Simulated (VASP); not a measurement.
# Te3Mo2S (P-6m2) in VASP: a series of runs

Te3Mo2S is run at these levels: PBE; tasks: single point.

All numbers are computed with VASP 6.6.1; they aren't measurements. Logs are shortened: lines on timing, memory, paths and dates and some standing lists are left out, and cuts for length are marked.

### Step 1. The cell of the first run

It takes space group P-6m2 (No. 187, hexagonal). Conventional cell: a = 4.004 Å, b = 4.004 Å, c = 11.396 Å, α = 90.00°, β = 90.00°, γ = 120.00°. Te (site symmetry -6m2) has 8 Te at 2.96 to 4.00 Å within 4.1 Å. Te (site symmetry 3m) has 3 Mo at 2.79 Å and 1 Te at 2.96 Å and 3 S at 3.58 Å within 3.7 Å. Within 3.1 Å of Mo (site symmetry 3m) lie 1 Mo at 2.33 Å and 3 S at 2.59 Å and 3 Te at 2.79 Å. Within 3.4 Å of S (site symmetry -6m2) lie 6 Mo at 2.59 Å.

The cell was generated, and may not be a known phase.

### Step 2. Single point, PBE

File INCAR:

```
PREC     = Accurate       # precision mode
ENCUT    = 500            # plane-wave cutoff, eV
EDIFF    = 1E-6           # SCF threshold, eV
ISMEAR   = 0              # smearing method
SIGMA    = 0.1            # smearing width, eV
LREAL    = F              # projectors in reciprocal space
LASPH    = T              # aspherical terms in the spheres
NELM     = 120            # most SCF steps
ALGO     = Normal         # electronic algorithm
ISIF     = 2              # what is computed and relaxed
LWAVE    = F              # write WAVECAR
LCHARG   = F              # write CHGCAR
GGA      = PE             # functional
NBANDS   = 35             # bands
GGA_COMPAT= F
```

File KPOINTS:

```
regular mesh
0
Gamma
  12 12 4
```

File POSCAR:

```
Te3Mo2S
1.0
    4.0038894569      0.0000000000      0.0000000000
   -2.0019447285      3.4674699836      0.0000000000
    0.0000000000      0.0000000000     11.3962074964
Te Mo S
3 2 1
Direct
    0.6666666667      0.3333333333      0.0000000000
    0.6666666667      0.3333333333      0.7400541897
    0.6666666667      0.3333333333      0.2599458103
    0.0000000000      0.0000000000      0.3977525574
    0.0000000000      0.0000000000      0.6022474426
    0.3333333333      0.6666666667      0.5000000000
```

Potentials or basis: VASP PAW PBE potentials, release 64 (Te, Mo_sv, S).

The run is started by

```bash
$ cat potpaw_PBE.64/Te/POTCAR potpaw_PBE.64/Mo_sv/POTCAR potpaw_PBE.64/S/POTCAR > POTCAR
$ mpirun -np 1 vasp_std > vasp.out
```

OUTCAR:

```text
PREC = Accurate
   ENCUT = 500
   EDIFF = 1E-6
   ISMEAR = 0
   LREAL = F
   LASPH = T
   NELM = 120
   ISIF = 2
   GGA = PE

 ion  position               nearest neighbor table
   1  0.667  0.333  0.000-   2 2.96   3 2.96
   2  0.667  0.333  0.740-   5 2.79   5 2.79   5 2.79   1 2.96
   3  0.667  0.333  0.260-   4 2.79   4 2.79   4 2.79   1 2.96
   4  0.000  0.000  0.398-   5 2.33   6 2.59   6 2.59   6 2.59   3 2.79   3 2.79   3 2.79
   5  0.000  0.000  0.602-   4 2.33   6 2.59   6 2.59   6 2.59   2 2.79   2 2.79   2 2.79
   6  0.333  0.667  0.500-   4 2.59   5 2.59   4 2.59   5 2.59   4 2.59   5 2.59

  LATTYP: Found a hexagonal cell.
 ALAT       =     4.0038894569
 C/A-ratio  =     2.8462842491

  Lattice vectors:

 A1 = (   4.0038894569,   0.0000000000,   0.0000000000)
 A2 = (  -2.0019447285,   3.4674699836,   0.0000000000)
 A3 = (   0.0000000000,   0.0000000000,  11.3962074964)

Analysis of symmetry for initial positions (statically):
=====================================================================
 Subroutine PRICEL returns:
 Original cell was already a primitive cell.

 Routine SETGRP: Setting up the symmetry group for a
 hexagonal supercell.

 Subroutine GETGRP returns: Found 12 space group operations
 (whereof 12 operations were pure point group operations)
 out of a pool of 24 trial point group operations.

The static configuration has the point symmetry D_3h.

Analysis of symmetry for dynamics (positions and initial velocities):
=====================================================================
 Subroutine PRICEL returns:
 Original cell was already a primitive cell.

 Routine SETGRP: Setting up the symmetry group for a
 hexagonal supercell.

 Subroutine GETGRP returns: Found 12 space group operations
 (whereof 12 operations were pure point group operations)
 out of a pool of 24 trial point group operations.

The dynamic configuration has the point symmetry D_3h.

 Subroutine INISYM returns: Found 12 space group operations
 (whereof 12 operations are pure point group operations),
 and found     1 'primitive' translations

----------------------------------------------------------------------------------------

                                     Primitive cell

  volume of cell :     158.2177

  direct lattice vectors                    reciprocal lattice vectors
     4.003889457  0.000000000  0.000000000     0.249757145  0.144197355  0.000000000
    -2.001944728  3.467469984  0.000000000     0.000000000  0.288394710  0.000000000
     0.000000000  0.000000000 11.396207496     0.000000000  0.000000000  0.087748490

[... 91 lines left out ...]
   EDIFF  = 0.1E-05   stopping-criterion for ELM
   LREAL  =      F    real-space projection
   EDIFFG = 0.1E-04   stopping-criterion for IOM
   NSW    =      0    number of steps for IOM
   IBRION =     -1    ionic relax: 0-MD 1-quasi-New 2-CG
   NFREE  =      0    steps in history (QN), initial steepest desc. (CG)
   ISIF   =      2    stress and relaxation
   ISYM   =      2    0-nonsym 1-usesym 2-fastsym
   POTIM  = 0.5000    time-step for ionic-motion
   TEBEG  =    0.0;   TEEND  =   0.0 temperature during run
   PSTRESS=    0.0 pullay stress
   NELECT =      52.0000    total number of electrons
   NUPDOWN=      -1.0000    fix difference up-down
   EMIN   =  10.00;   EMAX   =-10.00  energy-range for DOS
   EFERMI =   0.00;   METHOD = LEGACY
   ISMEAR =     0;   SIGMA  =   0.10  broadening in eV -4-tet -1-fermi 0-gaus
   EFERMI_NEDOS =   21; number of points for ismear=-14 and -15
   IALGO  =     38    algorithm
   IMIX   =      4    mixing-type and parameters
     AMIX     =   0.40;   BMIX     =  1.00
     AMIX_MAG =   1.60;   BMIX_MAG =  1.00
  volume/ion in A,a.u.               =      26.37       177.95
  Fermi-wavevector in a.u.,A,eV,Ry     =   1.129772  2.134960 17.366277  1.276385
  Thomas-Fermi vector in A             =   2.266467
   LORBIT       =      0    0 simple, 1 ext, 2 COOP (PROOUT), +10 PAW based schemes
   GGA     = PE    functional components
   LHFCALC =     F    Hartree Fock is set to
   AEXX    =    0.0000 exact exchange contribution
   IVDW    =     0    specifies the selected vdW correction
   LEPSILON=     F    determine dielectric tensor
   LRPA    =     F    only Hartree local field effects (RPA)
 non-spin polarized calculation
 Gauss-broadening in eV      SIGMA  =   0.10
  energy-cutoff  :      500.00
  volume of cell :      158.22
 maximum number of plane-waves:      4055
 NGX is ok and might be reduce to    30
   NGX = 15   NGY = 15   NGZ = 41

 number of electron      51.9999996 magnetization

 Free energy of the ion-electron system (eV)
  ---------------------------------------------------
  ext. energy  EPLUGINS =         0.00000000
  ---------------------------------------------------
  free energy    TOTEN  =       -34.82033345 eV

  energy without entropy =      -34.78902753  energy(sigma->0) =      -34.80468049

 E-fermi :   6.7425     XC(G=0):  -9.8259

 val. band max:        6.7378977776   @ k =   0.0833   0.0000   0.5000
 cond. band min:       6.7451769984   @ k =   0.1667   0.0833   0.0000
 fundamental gap:      0.0072792208
 Fermi energy:         6.7424850251

 k-point     1 :       0.0000    0.0000    0.0000
  band No.  band energies     occupation
      1     -54.6004      2.00000
      2     -54.3027      2.00000
      3     -29.4880      2.00000
      4     -28.6652      2.00000
      5     -28.6652      2.00000
      6     -28.4321      2.00000
[... 901 lines left out ...]
     34      10.2267      0.00000
     35      11.2140      0.00000

 [... further k-points ...]
[... 5 lines left out ...]
  --------------------------------------------------------------------------------------
  -------------------------------------------------------------------------------------
  Total        0.0275844      0.0275844      0.2167990     -0.0000000      0.0000000      0.0000000
  in kB        0.2793304      0.2793304      2.1953949     -0.0000000      0.0000000      0.0000000
  external PRESSURE =       0.9180186 kB  Pullay stress =       0.0000000 kB

 VOLUME and BASIS-vectors are now :
 -----------------------------------------------------------------------------
  energy-cutoff  :      500.00
  volume of cell :      158.22
      direct lattice vectors                 reciprocal lattice vectors
     4.003889457  0.000000000  0.000000000     0.249757145  0.144197355  0.000000000
    -2.001944728  3.467469984  0.000000000     0.000000000  0.288394710  0.000000000
     0.000000000  0.000000000 11.396207496     0.000000000  0.000000000  0.087748490

 POSITION                                       TOTAL-FORCE (eV/Angst)
 -----------------------------------------------------------------------------------
      2.00194      1.15582      0.00000         0.000000     -0.000000      0.000000
      2.00194      1.15582      8.43381         0.000000     -0.000000      0.007766
      2.00194      1.15582      2.96240         0.000000     -0.000000     -0.007766
      0.00000      0.00000      4.53287        -0.000000      0.000000     -0.110707
      0.00000      0.00000      6.86334        -0.000000      0.000000      0.110707
     -0.00000      2.31165      5.69810        -0.000000      0.000000      0.000000
 -----------------------------------------------------------------------------------
    total drift:                               -0.000000      0.000000     -0.000000

  FREE ENERGIE OF THE ION-ELECTRON SYSTEM (eV)
  ---------------------------------------------------
  free  energy   TOTEN  =       -34.8203334548 eV

  energy  without entropy=      -34.7890275265  energy(sigma->0) =      -34.80468049
```

stdout:

```text
POSCAR found type information on POSCAR TeMoS
 POSCAR found :  3 types and       6 ions
 scaLAPACK will be used
 LDA part: xc-table for (Slater+PW92), standard interpolation
 POSCAR, INCAR and KPOINTS ok, starting setup
 FFT: planning ... GRIDC
 FFT: planning ... GRID_SOFT
 FFT: planning ... GRID
 WAVECAR not read
 entering main loop
```

Run time: 7.4 min. Hardware: 1 thread of Oxide Virtual Turin-like, shared host; peak memory 0.38 GiB.

Results:

- Free energy: -34.8203 eV
- Pressure: 0.1 GPa
- Largest force: 0.111 eV/Å
- Band gap on the k mesh: zero (bands 26 and 27 overlap by 0.37 eV)

Forces in eV/Å, atoms in the order of the input:
```
Te   0.000  0.000  0.000
Te   0.000  0.000  0.008
Te   0.000  0.000 -0.008
Mo   0.000  0.000 -0.111
Mo   0.000  0.000  0.111
S    0.000  0.000  0.000
```

Levels at points of the mesh, in eV from the Fermi level:
```csv
k point,band 22,band 23,band 24,band 25,band 26,band 27,band 28,band 29,band 30,band 31
"(0.00, 0.00, 0.00)",-1.81,-0.91,-0.91,0.22,0.22,0.85,0.85,1.19,2.44,2.44
"(0.50, 0.00, 0.00)",-2.38,-2.09,-1.16,-0.73,-0.13,0.16,0.25,0.93,1.65,1.90
"(0.00, 0.00, 0.50)",-1.00,-0.77,-0.77,0.10,0.10,0.73,0.73,0.86,2.19,2.76
"(0.50, 0.00, 0.50)",-2.45,-2.25,-1.25,-0.71,-0.13,0.29,0.31,0.80,0.95,2.31
```

Caveat: spin-orbit coupling is left out, which moves the levels of the heavy elements.

### Step 3. Single point, PBE, collinear spin

This run uses another cell than the first one, of 26.24 Å³/atom.

File INCAR:

```
PREC = Accurate ; ENCUT = 500
EDIFF = 1E-6 ; ISMEAR = 0
SIGMA = 0.1 ; LREAL = F
LASPH = T ; NELM = 200
ALGO = Normal ; ISIF = 2
LWAVE = F ; LCHARG = T
ISPIN = 2 ; MAGMOM = 0 0 0 -1 -1 0
LORBIT = 11 ; LMAXMIX = 4
GGA = PE ; LELF = T
LVHAR = T ; NBANDS = 39
GGA_COMPAT = F
```

File KPOINTS:

```
Automatic mesh
0
Gamma
  6 6 2
```

File POSCAR:

```
Te3Mo2S
1.0
    3.9752372783      0.0000000000      0.0000000000
   -1.9876186392      3.4426564691      0.0000000000
    0.0000000000      0.0000000000     11.5031864229
Te Mo S
3 2 1
Direct
    0.6666666667      0.3333333333      0.0000000000
    0.6666666667      0.3333333333      0.7406126654
    0.6666666667      0.3333333333      0.2593873346
    0.0000000000      0.0000000000      0.3984415235
    0.0000000000      0.0000000000      0.6015584765
    0.3333333333      0.6666666667      0.5000000000
```

Potentials or basis: VASP PAW PBE potentials, release 64 (Te, Mo_sv, S).

The run is started by

```bash
$ cat potpaw_PBE.64/Te/POTCAR potpaw_PBE.64/Mo_sv/POTCAR potpaw_PBE.64/S/POTCAR > POTCAR
$ mpirun -np 1 vasp_std > vasp.out
```

It took 4.9 min on 1 thread of Oxide Virtual Turin-like, shared host; peak memory 0.35 GiB.

The run converged. Its results:

| Property | Result |
| --- | --- |
| Free energy | -34.8592 eV |
| Pressure | 0.1 GPa |
| Largest force | 0.106 eV/Å |
| Band gap on the k mesh | zero (filled and empty bands overlap) |
| Net moment | 0.00 μB per cell |
| Valence electrons inside the program's atomic spheres | Te 3.23, 3.42 (each value once); Mo 12.47; S 3.66 |

Forces on the atoms (eV/Å):
```
Te   0.000  0.000  0.000
Te   0.000  0.000  0.001
Te   0.000  0.000 -0.001
Mo   0.000  0.000 -0.106
Mo   0.000  0.000  0.106
S    0.000  0.000  0.000
```

Stress tensor (GPa, compression positive):
```
0.03 0.00 0.00
0.00 0.03 0.00
0.00 0.00 0.37
```

Levels at points of the mesh, in eV from the Fermi level:
Spin up:
```tsv
k point	band 24	band 25	band 26	band 27	band 28	band 29
(0.00, 0.00, 0.00)	-0.74	0.29	0.29	0.95	0.95	1.24
(0.50, 0.00, 0.00)	-1.04	-0.62	-0.05	0.18	0.33	1.05
(0.00, 0.00, 0.50)	-0.61	0.19	0.19	0.83	0.83	0.86
(0.50, 0.00, 0.50)	-1.12	-0.59	-0.06	0.36	0.37	0.82
```
Spin down:
| k point | band 24 | band 25 | band 26 | band 27 | band 28 | band 29 |
| --- | --- | --- | --- | --- | --- | --- |
| (0.00, 0.00, 0.00) | -0.74 | 0.29 | 0.29 | 0.95 | 0.95 | 1.24 |
| (0.50, 0.00, 0.00) | -1.04 | -0.62 | -0.05 | 0.18 | 0.33 | 1.05 |
| (0.00, 0.00, 0.50) | -0.61 | 0.19 | 0.19 | 0.83 | 0.83 | 0.86 |
| (0.50, 0.00, 0.50) | -1.12 | -0.59 | -0.06 | 0.36 | 0.37 | 0.82 |

Caveat: spin-orbit coupling is left out, which moves the levels of the heavy elements.

### Step 4. Single point, PBE, collinear spin

This run uses another cell than the first one, of 31.68 Å³/atom.

File INCAR:

```
PREC = Accurate
ENCUT = 500
EDIFF = 1E-6
ISMEAR = 0
SIGMA = 0.1
LREAL = F
LASPH = T
NELM = 200
ALGO = Normal
ISIF = 2
LWAVE = F
LCHARG = F
ISPIN = 2
MAGMOM = 0 0 0 -1 -1 0
LORBIT = 11
LMAXMIX = 4
GGA = PE
NBANDS = 39
GGA_COMPAT = F
```

KPOINTS is that of step 3.

File POSCAR:

```
Te3Mo2S
1.0
    4.7566758400      0.0000000000      0.0000000000
   -2.3783379200      4.1194021100      0.0000000000
    0.0000000000      0.0000000000      9.7004396700
Te Mo S
3 2 1
Direct
    0.6666666700      0.3333333300      0.0000000000
    0.6666666700      0.3333333300      0.6962479100
    0.6666666700      0.3333333300      0.3037520900
    0.0000000000      0.0000000000      0.2729432800
    0.0000000000      0.0000000000      0.7270567200
    0.3333333300      0.6666666700      0.5000000000
```

The run is started by

```bash
$ cat potpaw_PBE.64/Te/POTCAR potpaw_PBE.64/Mo_sv/POTCAR potpaw_PBE.64/S/POTCAR > POTCAR
$ mpirun -np 1 vasp_std > vasp.out
```

It took 5.4 min on 1 thread of Oxide Virtual Turin-like, shared host; peak memory 0.41 GiB.

The run converged. Its results:

```yaml
Free_energy: -29.0178 eV
Pressure: -2.6 GPa
Largest_force: 0.406 eV/Å
Net_moment: -5.87 μB per cell
Site_moments: Te +0.08, +0.16 (each value once); Mo -2.80; S +0.20 μB
Valence_electrons_inside_the_program's_atomic_spheres: Te 3.28, 3.38 (each value once); Mo 12.14; S 3.56
```

Forces in eV/Å, atoms in the order of the input:
```
Te   0.000  0.000  0.000
Te   0.000  0.000 -0.139
Te   0.000  0.000  0.139
Mo   0.000  0.000  0.406
Mo   0.000  0.000 -0.406
S    0.000  0.000  0.000
```

Stress tensor (GPa, compression positive):
```
-3.18  0.00  0.00
 0.00 -3.18  0.00
 0.00  0.00 -1.51
```

Levels at points of the mesh, in eV from the Fermi level:
Spin up:
```tsv
k point	band 21	band 22	band 23	band 24	band 25	band 26
(0.00, 0.00, 0.00)	-1.67	-0.82	-0.82	0.93	0.93	0.94
(0.50, 0.00, 0.00)	-1.50	-0.80	-0.79	0.39	0.69	0.72
(0.00, 0.00, 0.50)	-0.77	-0.77	-0.53	-0.17	0.88	0.88
(0.50, 0.00, 0.50)	-1.46	-1.19	-0.99	0.39	0.74	0.85
```
Spin down:
```
           k point  band 26  band 27  band 28  band 29  band 30  band 31  band 32  band 33
(0.00, 0.00, 0.00)    -0.86    -0.85    -0.04    -0.04     1.25     1.72     1.72     1.91
(0.50, 0.00, 0.00)    -0.85    -0.73    -0.43    -0.08    -0.01     0.06     0.58     0.96
(0.00, 0.00, 0.50)    -0.84    -0.36    -0.26    -0.26     1.31     1.63     1.63     1.93
(0.50, 0.00, 0.50)    -0.84    -0.77    -0.72    -0.08     0.32     0.45     0.68     0.75
```

Caveat: spin-orbit coupling is left out, which moves the levels of the heavy elements.

### Step 5. The runs side by side

```tsv
spin	cell	k mesh	gap on the mesh (eV)	pressure (GPa)	moment (μB)	largest force (eV/Å)
off	a = 4.004, b = 4.004, c = 11.396 Å, angles 90.0, 90.0, 120.0°, 6 atoms, atomic positions A	12 × 12 × 4	none	0.1	-	0.11
collinear	a = 3.975, b = 3.975, c = 11.503 Å, angles 90.0, 90.0, 120.0°, 6 atoms, atomic positions B	6 × 6 × 2	none	0.1	0.00	0.11
collinear	a = 4.757, b = 4.757, c = 9.700 Å, angles 90.0, 90.0, 120.0°, 6 atoms, atomic positions C	6 × 6 × 2	none	-2.6	5.87	0.41
```

Alike in all rows: task single point; level PBE; potentials or basis VASP PAW PBE potentials, release 64 (Te, Mo_sv, S); cutoff (eV) 500; smearing gaussian 0.1 eV.

Caveats: spin-orbit coupling is left out, which moves the levels of the heavy elements.

Absolute energies hang on the potentials; compare differences alone.

The gap in the log of VASP goes by the Fermi energy; the results here count the filled bands.